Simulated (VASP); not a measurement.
Calculation: PBE GGA, VASP's PBE PAW potentials (set 64) (plane waves; VASP).

A VASP calculation is set up with these files.

KPOINTS:
```
Automatic mesh
0
Gamma
14 14 14
0 0 0
```

### POSCAR
```
TaC
1.0
  0.0000000000   2.2176879164   2.2176879164
  2.2176879164   0.0000000000   2.2176879164
  2.2176879164   2.2176879164   0.0000000000
Ta C
1 1
Cartesian
  0.0000000000   0.0000000000   0.0000000000
  2.2176879164   2.2176879164   2.2176879164
```

INCAR:
```
SYSTEM  =  TaC
PREC  =  Accurate; ENCUT  =  620; LREAL  =  .False.
LASPH  =  .True.
EDIFF  =  1E-6; NELM  =  100; ALGO  =  Normal
LMAXMIX  =  6
ISMEAR  =  1; SIGMA  =  0.1
GGA  =  PE
IBRION  =  2; NSW  =  40; ISIF  =  3
EDIFFG  =  -0.02; PSTRESS  =  200
LWAVE  =  .False.; LCHARG  =  .False.
```

POTCAR, in this order: Ta_pv C (PBE.64 set). Program: vasp_std.

Output

### OSZICAR
```
       N       E                     dE             d eps       ncg     rms          rms(c)
DAV:   1     0.881991000708E+02    0.88199E+02   -0.91955E+03  2288   0.154E+03
DAV:   2    -0.219769540189E+02   -0.11018E+03   -0.10599E+03  2608   0.346E+02
DAV:   3    -0.255950381146E+02   -0.36181E+01   -0.35443E+01  2954   0.548E+01
DAV:   4    -0.256534198663E+02   -0.58382E-01   -0.57422E-01  2647   0.616E+00
DAV:   5    -0.256546908104E+02   -0.12709E-02   -0.12698E-02  3040   0.655E-01    0.258E+01
DAV:   6    -0.222564704902E+02    0.33982E+01   -0.15961E+01  2492   0.321E+01    0.100E+01
DAV:   7    -0.222045633822E+02    0.51907E-01   -0.32372E-01  2533   0.522E+00    0.607E+00
DAV:   8    -0.221806693622E+02    0.23894E-01   -0.64454E-02  2486   0.245E+00    0.401E-01
DAV:   9    -0.221794757408E+02    0.11936E-02   -0.10942E-02  2625   0.690E-01    0.199E-01
DAV:  10    -0.221792193270E+02    0.25641E-03   -0.17937E-03  2545   0.396E-01    0.311E-02
DAV:  11    -0.221792066979E+02    0.12629E-04   -0.59423E-05  2655   0.868E-02    0.182E-02
DAV:  12    -0.221792041093E+02    0.25886E-05   -0.89066E-06  2686   0.313E-02    0.883E-03
DAV:  13    -0.221792037816E+02    0.32771E-06   -0.31101E-07  1222   0.725E-03
   1 F= -.19456185E+02 E0= -.19456021E+02  d E =-.194562E+02
       N       E                     dE             d eps       ncg     rms          rms(c)
DAV:   1    -0.223575740358E+02   -0.17837E+00   -0.20131E+01  2297   0.643E+01    0.996E+00
DAV:   2    -0.219066565714E+02    0.45092E+00   -0.64441E-01  2336   0.113E+01    0.376E+00
DAV:   3    -0.217816863554E+02    0.12497E+00   -0.24839E-01  2423   0.635E+00    0.497E-01
DAV:   4    -0.217783999346E+02    0.32864E-02   -0.11752E-02  2691   0.131E+00    0.468E-01
DAV:   5    -0.217788041659E+02   -0.40423E-03   -0.12789E-03  2687   0.391E-01    0.486E-02
DAV:   6    -0.217788088171E+02   -0.46512E-05   -0.32182E-05  2546   0.637E-02    0.231E-02
DAV:   7    -0.217788066196E+02    0.21975E-05   -0.55423E-07  1462   0.912E-03    0.331E-03
DAV:   8    -0.217788068276E+02   -0.20797E-06   -0.10298E-07  1219   0.371E-03
   2 F= -.19316673E+02 E0= -.19316648E+02  d E =0.139511E+00
       N       E                     dE             d eps       ncg     rms          rms(c)
DAV:   1    -0.224552199480E+02   -0.67641E+00   -0.11994E+01  2300   0.525E+01    0.732E+00
DAV:   2    -0.221964267643E+02    0.25879E+00   -0.39762E-01  2351   0.830E+00    0.274E+00
DAV:   3    -0.221319293961E+02    0.64497E-01   -0.12714E-01  2447   0.405E+00    0.412E-01
DAV:   4    -0.221289192168E+02    0.30102E-02   -0.98903E-03  2697   0.124E+00    0.296E-01
DAV:   5    -0.221291573973E+02   -0.23818E-03   -0.71657E-04  2680   0.277E-01    0.391E-02
DAV:   6    -0.221291542258E+02    0.31715E-05   -0.31905E-05  2549   0.593E-02    0.216E-02
DAV:   7    -0.221291544236E+02   -0.19781E-06   -0.71944E-07  1611   0.103E-02
   3 F= -.19474208E+02 E0= -.19474071E+02  d E =-.180232E-01
       N       E                     dE             d eps       ncg     rms          rms(c)
DAV:   1    -0.221273486066E+02    0.18056E-02   -0.10054E-03  2318   0.464E-01    0.659E-02
DAV:   2    -0.221273263720E+02    0.22235E-04   -0.33569E-05  2348   0.775E-02    0.245E-02
DAV:   3    -0.221273211421E+02    0.52299E-05   -0.11286E-05  2426   0.389E-02    0.348E-03
DAV:   4    -0.221273212063E+02   -0.64216E-07   -0.72758E-07  1174   0.110E-02
   4 F= -.19474224E+02 E0= -.19474087E+02  d E =-.180391E-01
```

File OUTCAR:
```
------------------------ aborting loop because EDIFF is reached ----------------------------------------
  FORCE on cell =-STRESS in cart. coord.  units (eV):
  Direction    XX          YY          ZZ          XY          YZ          ZX
  --------------------------------------------------------------------------------------
  Total        2.6481552      2.6481552      2.6481552      0.0000000      0.0000000      0.0000000
  in kB      199.6274358    199.6274358    199.6274358      0.0000000      0.0000000      0.0000000
  external PRESSURE =      -0.3725642 kB  Pullay stress =     200.0000000 kB
  volume of cell :       21.25
      direct lattice vectors                 reciprocal lattice vectors
     0.000000000  2.198541157  2.198541157    -0.227423534  0.227423534  0.227423534
     2.198541157  0.000000000  2.198541157     0.227423534 -0.227423534  0.227423534
     2.198541157  2.198541157 -0.000000000     0.227423534  0.227423534 -0.227423534
  FREE ENERGIE OF THE ION-ELECTRON SYSTEM (eV)
  ---------------------------------------------------
  free  energy   TOTEN  =       -22.1273212063 eV

  energy  without entropy=      -22.1269122107  energy(sigma->0) =      -22.12718487
  enthalpy is  TOTEN    =       -19.4742237125 eV   P V=        2.6530974939

 reached required accuracy - stopping structural energy minimisation
```
(Selected blocks of OUTCAR.)

File CONTCAR:
```
TaC
   1.00000000000000
     0.0000000000000000    2.1985411573111890    2.1985411573111890
     2.1985411573111890    0.0000000000000000    2.1985411573111890
     2.1985411573111890    2.1985411573111890   -0.0000000000000000
  Ta              C
     1     1
Direct
     0.0000000000000000    0.0000000000000000    1.0000000000000000
     0.5000000000000000    0.5000000000000000    0.5000000000000000
```

Energy and stress use the plane-wave basis of the starting cell.

The compound is TaC in the rock salt structure. This run relaxes it under an external pressure of 20 GPa. Symmetry was kept, so distortions that lower it aren't found. The electron count is odd and the run is not spin-polarised, which forces a metal.
